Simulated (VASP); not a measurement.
# LiZn12 (a cell with a defect) in VASP: a series of runs, part 2 of 2

VASP 6.6.1. The steps go on from the part before.

## Step 3: Single point, PBEsol

The input, INCAR:

```
ALGO = Fast
EDIFF = 1E-6
ENCUT = 520
GGA = PS
ISIF = 2
ISMEAR = -1
LASPH = T
LCHARG = F
LREAL = F
LWAVE = F
NBANDS = 86
NELM = 60
PREC = Accurate
SIGMA = 0.05
```

The input, KPOINTS:

```
k-points
0
Gamma
  2 2 2
```

The input, POSCAR:

```
LiZn12
1.0
    5.3200000000      0.0000000000      0.0000000000
   -3.9900000000      6.9108830000      0.0000000000
    0.0000000000      0.0000000000      4.9369600000
Zn Li
12 1
Direct
   -0.0967627522     -0.0511222661     -0.1013984314
    0.1126479426      0.1675907406      0.2744401413
   -0.0525011578      0.3796475790     -0.0015394089
    0.2307913037      0.5179222395      0.4920841976
    0.1035792090      0.7305868150      0.1703679997
    0.2502199012      0.9525989660      0.5752527871
    0.4898674286      0.0529310075      0.0787124060
    0.7413260761      0.1853019361      0.5953258686
    0.3612543277      0.2813967477     -0.2302226471
    0.8666973605      0.6133659042      0.7160276770
    0.4595386998      0.6252746574     -0.0071096383
    0.6793027649      0.8319776214      0.3877689914
    0.6009523734      0.4069089290      0.2515515621
```

Potentials or basis: VASP PAW PBE potentials, release 64 (Zn, Li_sv).

Started as:

```sh
$ cat potpaw_PBE.64/Zn/POTCAR potpaw_PBE.64/Li_sv/POTCAR > POTCAR
$ mpirun -np 1 vasp_std > vasp.out
```

OUTCAR:

```text
EDIFF = 1E-6
   ENCUT = 520
   GGA = PS
   ISIF = 2
   ISMEAR = -1
   LASPH = T
   LREAL = F
   NELM = 60
   PREC = Accurate

 ion  position               nearest neighbor table
   1  0.903  0.949  0.899-   2 2.41   6 2.43  11 2.52   9 2.63  12 2.65  10 2.74  12 2.75   5 2.80
                             7 2.85   8 2.86   7 2.94
   2  0.113  0.168  0.274-  13 2.33   1 2.41  12 2.57   8 2.59   6 2.63   3 2.64   9 2.71   9 2.75
                             4 2.76   7 2.76
   3  0.947  0.380  0.998-  13 2.33   8 2.42  11 2.43  10 2.53   7 2.56   5 2.63   2 2.64   4 2.79
                             4 2.84   9 2.91   9 3.03
   4  0.231  0.518  0.492-  12 2.50   5 2.65  10 2.65   8 2.68   9 2.69  11 2.69  11 2.70   2 2.76
                             3 2.79  13 2.80   3 2.84
   5  0.104  0.731  0.170-   7 2.40  10 2.51   6 2.52  11 2.58   3 2.63   4 2.65  13 2.66   1 2.80
                            10 2.92  12 2.95  12 2.95
   6  0.250  0.953  0.575-   8 2.33   1 2.43   5 2.52  10 2.54   9 2.57   2 2.63   7 2.69   7 2.72
                            12 2.84  12 3.03
   7  0.490  0.053  0.079-   5 2.40   3 2.56   8 2.68   6 2.69   9 2.71  13 2.72   6 2.72   2 2.76
                             8 2.83   1 2.85  12 2.87   1 2.94
   8  0.741  0.185  0.595-   6 2.33   3 2.42   2 2.59   9 2.64   4 2.68   7 2.68  13 2.81   7 2.83
                             1 2.86  12 2.86
   9  0.361  0.281  0.770-   6 2.57   1 2.63   8 2.64  13 2.65  10 2.68   4 2.69   2 2.71   7 2.71
                             2 2.75  11 2.75  13 2.81   3 2.91   3 3.03
  10  0.867  0.613  0.716-   5 2.51   3 2.53   6 2.54  11 2.60   4 2.65   9 2.68   1 2.74  13 2.76
                            12 2.90   5 2.92
  11  0.460  0.625  0.993-   3 2.43  12 2.44   1 2.52  13 2.56   5 2.58  10 2.60   4 2.69   4 2.70
                             9 2.75
  12  0.679  0.832  0.388-  11 2.44   4 2.50   2 2.57   1 2.65   1 2.75   6 2.84   8 2.86   7 2.87
                            10 2.90   5 2.95   5 2.95   6 3.03
  13  0.601  0.407  0.252-   3 2.33   2 2.33  11 2.56   9 2.65   5 2.66   7 2.72  10 2.76   4 2.80
                             8 2.81   9 2.81

  LATTYP: Found a simple monoclinic cell.
 ALAT       =     5.3200000000
 B/A-ratio  =     0.9280000000
[... 179 lines left out ...]
 number of electron     147.0000006 magnetization

 Free energy of the ion-electron system (eV)
  ---------------------------------------------------
  ext. energy  EPLUGINS =         0.00000000
  ---------------------------------------------------
  free energy    TOTEN  =       -21.04720135 eV

  energy without entropy =      -21.04203792  energy(sigma->0) =      -21.04461964

 E-fermi :   3.1715     XC(G=0): -11.8384

 val. band max:        2.9863287740   @ k =   0.0000   0.0000   0.0000
 cond. band min:       3.3300856015   @ k =   0.0000   0.0000   0.0000
 fundamental gap:      0.3437568275
 Fermi energy:         3.1715038183

 k-point     1 :       0.0000    0.0000    0.0000
  band No.  band energies     occupation
      1     -42.1981      2.00000
      2      -7.4316      2.00000
      3      -5.3511      2.00000
      4      -5.3244      2.00000
      5      -5.2322      2.00000
      6      -5.1984      2.00000
[... 693 lines left out ...]
     84       8.6509      0.00000
     85       8.8224      0.00000
 [bands above 85 left out]

------------------------ aborting loop because EDIFF is reached ----------------------------------------

  FORCE on cell =-STRESS in cart. coord.  units (eV):
  Direction    XX          YY          ZZ          XY          YZ          ZX
  --------------------------------------------------------------------------------------
  -------------------------------------------------------------------------------------
  Total        1.3884358      3.7224963      8.9301896      2.8525138      2.7085563      0.4707181
  in kB       12.2555164     32.8579208     78.8254541     25.1787145     23.9080228      4.1549585
  external PRESSURE =      41.3129638 kB  Pullay stress =       0.0000000 kB

 VOLUME and BASIS-vectors are now :
 -----------------------------------------------------------------------------
  energy-cutoff  :      520.00
  volume of cell :      181.51
      direct lattice vectors                 reciprocal lattice vectors
     5.320000000  0.000000000  0.000000000     0.187969925  0.108524482  0.000000000
    -3.990000000  6.910883000  0.000000000     0.000000000  0.144699310  0.000000000
     0.000000000  0.000000000  4.936960000     0.000000000  0.000000000  0.202553798

 POSITION                                       TOTAL-FORCE (eV/Angst)
 -----------------------------------------------------------------------------------
      1.01920      6.55758      4.43636        -0.492970     -0.411874     -0.235826
     -0.06940      1.15820      1.35490        -0.364359      0.197079      0.377579
      3.52590      2.62370      4.92936         0.577518     -0.083387      0.109440
     -0.83870      3.57930      2.42940        -0.074114     -0.408610      0.164731
     -2.36400      5.04900      0.84110        -0.371978     -0.467168      0.321278
     -2.46970      6.58330      2.84000        -0.065047     -0.597665     -0.445042
      2.39490      0.36580      0.38860         0.338939      0.365754     -0.000877
      3.20450      1.28060      2.93910         0.745873      0.122463     -0.551475
      0.79910      1.94470      3.80036        -0.276961      0.246073      0.001201
      2.16350      4.23890      3.53500        -0.307916      0.065837     -0.407696
     -0.05010      4.32120      4.90186         0.217295      0.070270     -0.633860
      0.29430      5.74970      1.91440         0.055262      0.361967      0.609418
      1.57350      2.81210      1.24190         0.018457      0.539262      0.691131
 -----------------------------------------------------------------------------------
    total drift:                               -0.000423      0.000487      0.000188

  FREE ENERGIE OF THE ION-ELECTRON SYSTEM (eV)
  ---------------------------------------------------
  free  energy   TOTEN  =       -21.0472013507 eV

  energy  without entropy=      -21.0420379199  energy(sigma->0) =      -21.04461964
```

Run time: 16 min. Hardware: 1 thread of AMD EPYC 7R13 (Zen 3), shared host; peak memory 0.31 GiB.

What came out:

```yaml
Free_energy: -21.0472 eV
Largest_force: 0.936 eV/Å
Band_gap_on_the_k_mesh: none (metal or under the smearing width)
```

Forces in eV/Å, atoms in the order of the input:
```
Zn  -0.493 -0.412 -0.236
Zn  -0.364  0.197  0.378
Zn   0.578 -0.083  0.109
Zn  -0.074 -0.409  0.165
Zn  -0.372 -0.467  0.321
Zn  -0.065 -0.598 -0.445
Zn   0.339  0.366 -0.001
Zn   0.746  0.122 -0.551
Zn  -0.277  0.246  0.001
Zn  -0.308  0.066 -0.408
Zn   0.217  0.070 -0.634
Zn   0.055  0.362  0.609
Li   0.018  0.539  0.691
```

Levels at points of the mesh, in eV from the Fermi level:
```csv
k point,band 71,band 72,band 73,band 74,band 75,band 76
"(0.00, 0.00, 0.00)",-0.95,-0.60,-0.19,0.16,0.61,1.18
"(0.50, 0.00, 0.00)",-1.51,-1.18,-0.81,-0.70,-0.33,0.54
"(0.00, 0.50, 0.00)",-2.32,-2.10,-1.11,0.47,0.65,1.83
"(0.50, 0.50, 0.00)",-1.36,-0.20,0.28,0.52,0.64,1.80
"(0.00, 0.00, 0.50)",-2.22,-1.86,-1.11,-0.91,0.55,1.70
"(0.50, 0.00, 0.50)",-0.97,-0.72,0.57,1.19,1.55,2.22
"(0.00, 0.50, 0.50)",-1.33,-1.23,-1.04,-0.89,-0.61,-0.48
"(0.50, 0.50, 0.50)",-2.76,-2.64,-2.03,3.23,3.76,4.08
```

Caveat: the k mesh is coarse (spacing up to 0.68 Å⁻¹), so the values aren't converged; the cutoff is under 1.25 times the usual one of these potentials, so pressure, stress and relaxed cells hold a basis-set (Pulay) error; the PAW data sets were made with another functional, which shifts forces and pressure a little.

## Step 4: Single point, PBEsol

The input, INCAR:

```
SYSTEM = LiZn12
PREC = Accurate
ENCUT = 520
EDIFF = 1E-6
ISMEAR = -1
SIGMA = 0.05
LREAL = .FALSE.
LASPH = .TRUE.
NELM = 100
ALGO = Normal
ISIF = 2
LWAVE = .FALSE.
LCHARG = .FALSE.
GGA = PS
NBANDS = 86
```

The input, KPOINTS:

```
regular mesh
0
G
  2 2 2
  0 0 0
```

The input, POSCAR:

```
LiZn12
1.0
    5.3200000000      0.0000000000      0.0000000000
   -3.9900000000      6.9108830000      0.0000000000
    0.0000000000      0.0000000000      4.9369600000
Zn Li
12 1
Direct
   -0.0725983577     -0.0222113440     -0.0748841392
    0.1055618381      0.1669395937      0.2709967267
   -0.0507024065      0.3809932826     -0.0228278131
    0.2565240989      0.5447639614      0.4954263352
    0.1076525756      0.7218325068      0.1455956702
    0.2645080203      0.9399956561      0.5724778001
    0.4761115084      0.0526850187      0.0802113041
    0.7484805090      0.1840141122      0.5915178571
    0.3550490237      0.2772583474     -0.2569597485
    0.8677073763      0.6186474290      0.7091813586
    0.4737546655      0.6207455690     -0.0010532798
    0.7060009101      0.8422368024      0.3990917488
    0.5586391946      0.4413184249      0.2533137801
```

Potentials or basis: VASP PAW PBE potentials, release 64 (Zn, Li_sv).

Started as:

```sh
$ cat potpaw_PBE.64/Zn/POTCAR potpaw_PBE.64/Li_sv/POTCAR > POTCAR
$ mpirun -np 1 vasp_std > vasp.out
```

OUTCAR:

```text
SYSTEM = LiZn12
   PREC = Accurate
   ENCUT = 520
   EDIFF = 1E-6
   ISMEAR = -1
   LREAL = .FALSE.
   LASPH = .TRUE.
   NELM = 100
   ISIF = 2
   GGA = PS

 ion  position               nearest neighbor table
   1  0.927  0.978  0.925-   2 2.16   9 2.50  12 2.60   6 2.62  11 2.68   7 2.78   8 2.81  12 2.83
                             7 2.85   5 2.87  10 2.92
   2  0.106  0.167  0.271-   1 2.16  13 2.31  12 2.47   8 2.53   9 2.61   3 2.67   7 2.72   6 2.78
                             9 2.86   4 2.92
[... 936 lines left out ...]
 VOLUME and BASIS-vectors are now :
 -----------------------------------------------------------------------------
  energy-cutoff  :      520.00
  volume of cell :      181.51
      direct lattice vectors                 reciprocal lattice vectors
     5.320000000  0.000000000  0.000000000     0.187969925  0.108524482  0.000000000
    -3.990000000  6.910883000  0.000000000     0.000000000  0.144699310  0.000000000
     0.000000000  0.000000000  4.936960000     0.000000000  0.000000000  0.202553798

 POSITION                                       TOTAL-FORCE (eV/Angst)
 -----------------------------------------------------------------------------------
      1.03240      6.75738      4.56726        -0.520682     -2.081101     -2.040118
     -0.10450      1.15370      1.33790         0.068806      1.416680      1.779826
      3.53010      2.63300      4.82426         0.082856      0.046829      0.799101
     -0.80890      3.76480      2.44590        -0.581363     -0.796167      0.462842
     -2.30740      4.98850      0.71880        -0.440129     -0.149799      0.536103
     -2.34340      6.49620      2.82630        -0.395694     -0.427022     -0.203302
      2.32270      0.36410      0.39600         0.463954      0.712460     -0.058111
      3.24770      1.27170      2.92030         0.451135      0.156932     -0.721947
      0.78260      1.91610      3.66836         0.035763      0.478310      0.111072
      2.14780      4.27540      3.50120        -0.503659     -0.238229     -0.508990
      0.04360      4.28990      4.93176        -0.501216      1.189070     -1.339481
      0.39540      5.82060      1.97030         0.002951      0.141492      0.457212
      1.21110      3.04990      1.25060         1.837277     -0.449453      0.725793
 -----------------------------------------------------------------------------------
    total drift:                                0.000399     -0.000314      0.002577

  FREE ENERGIE OF THE ION-ELECTRON SYSTEM (eV)
  ---------------------------------------------------
  free  energy   TOTEN  =       -20.1559785078 eV

  energy  without entropy=      -20.1475267690  energy(sigma->0) =      -20.15175264
```

OSZICAR:

```text
N       E                     dE             d eps       ncg     rms          rms(c)
DAV:   1     0.125537512462E+04    0.12554E+04   -0.66392E+04  1376   0.269E+03
DAV:   2     0.129242384120E+03   -0.11261E+04   -0.10972E+04  1376   0.594E+02
DAV:   3    -0.159961788215E+02   -0.14524E+03   -0.14155E+03  1534   0.191E+02
DAV:   4    -0.226337962596E+02   -0.66376E+01   -0.65538E+01  1624   0.434E+01
DAV:   5    -0.228534433124E+02   -0.21965E+00   -0.21907E+00  1998   0.529E+00    0.126E+01
DAV:   6    -0.202767433103E+02    0.25767E+01   -0.12523E+01  1590   0.373E+01    0.864E+00
DAV:   7    -0.202114213976E+02    0.65322E-01   -0.15756E+00  1506   0.160E+01    0.469E+00
DAV:   8    -0.201642228358E+02    0.47199E-01   -0.35416E-01  1550   0.173E+01    0.132E+00
DAV:   9    -0.201545333412E+02    0.96895E-02   -0.89629E-02  1592   0.757E+00    0.276E-01
DAV:  10    -0.201549512111E+02   -0.41787E-03   -0.33821E-02  2002   0.217E+00    0.148E-01
DAV:  11    -0.201559573072E+02   -0.10061E-02   -0.14263E-02  1476   0.144E+00    0.967E-02
DAV:  12    -0.201559708702E+02   -0.13563E-04   -0.96910E-04  1640   0.322E-01    0.386E-02
DAV:  13    -0.201559853298E+02   -0.14460E-04   -0.23470E-04  1536   0.292E-01    0.230E-02
DAV:  14    -0.201559806240E+02    0.47059E-05   -0.30890E-05  1746   0.120E-01    0.114E-02
DAV:  15    -0.201559784044E+02    0.22196E-05   -0.88840E-06  1666   0.731E-02    0.451E-03
DAV:  16    -0.201559785078E+02   -0.10342E-06   -0.67571E-06  1450   0.230E-02
   1 F= -.20155979E+02 E0= -.20151753E+02  d E =-.845174E-02
```

Run time: 8.1 min. Hardware: 1 thread of AMD EPYC 7R13 (Zen 3), shared host; peak memory 0.3 GiB.

Results:

* Free energy: -20.1560 eV
* Largest force: 2.960 eV/Å
* Band gap on the k mesh: none (metal or under the smearing width)

Forces on the atoms (eV/Å):
```
Zn  -0.521 -2.081 -2.040
Zn   0.069  1.417  1.780
Zn   0.083  0.047  0.799
Zn  -0.581 -0.796  0.463
Zn  -0.440 -0.150  0.536
Zn  -0.396 -0.427 -0.203
Zn   0.464  0.712 -0.058
Zn   0.451  0.157 -0.722
Zn   0.036  0.478  0.111
Zn  -0.504 -0.238 -0.509
Zn  -0.501  1.189 -1.339
Zn   0.003  0.141  0.457
Li   1.837 -0.449  0.726
```

Levels at points of the mesh, in eV from the Fermi level:
| k point | band 69 | band 70 | band 71 | band 72 | band 73 | band 74 | band 75 | band 76 | band 77 | band 78 |
| --- | --- | --- | --- | --- | --- | --- | --- | --- | --- | --- |
| (0.00, 0.00, 0.00) | -2.66 | -2.47 | -1.03 | -0.65 | -0.15 | 0.21 | 0.56 | 1.13 | 1.75 | 2.18 |
| (0.50, 0.00, 0.00) | -2.04 | -1.83 | -1.53 | -1.08 | -0.89 | -0.61 | -0.30 | 0.45 | 1.01 | 2.09 |
| (0.00, 0.50, 0.00) | -2.93 | -2.66 | -2.39 | -2.00 | -1.06 | 0.37 | 0.66 | 1.85 | 2.13 | 2.24 |
| (0.50, 0.50, 0.00) | -2.21 | -2.12 | -1.39 | -0.17 | 0.13 | 0.45 | 0.66 | 1.62 | 1.93 | 2.37 |
| (0.00, 0.00, 0.50) | -2.61 | -2.45 | -2.15 | -1.96 | -1.11 | -0.95 | 0.43 | 1.65 | 2.12 | 2.44 |
| (0.50, 0.00, 0.50) | -4.69 | -2.01 | -0.90 | -0.84 | 0.55 | 1.14 | 1.68 | 2.03 | 2.29 | 3.08 |
| (0.00, 0.50, 0.50) | -2.51 | -2.02 | -1.45 | -1.24 | -1.08 | -0.92 | -0.74 | -0.36 | 0.54 | 2.28 |
| (0.50, 0.50, 0.50) | -4.27 | -2.95 | -2.72 | -2.69 | -1.97 | 3.39 | 3.66 | 4.09 | 4.20 | 4.33 |

Caveat: the k mesh is coarse (spacing up to 0.68 Å⁻¹), so the values aren't converged; the cutoff is under 1.25 times the usual one of these potentials, so pressure, stress and relaxed cells hold a basis-set (Pulay) error; the PAW data sets were made with another functional, which shifts forces and pressure a little.
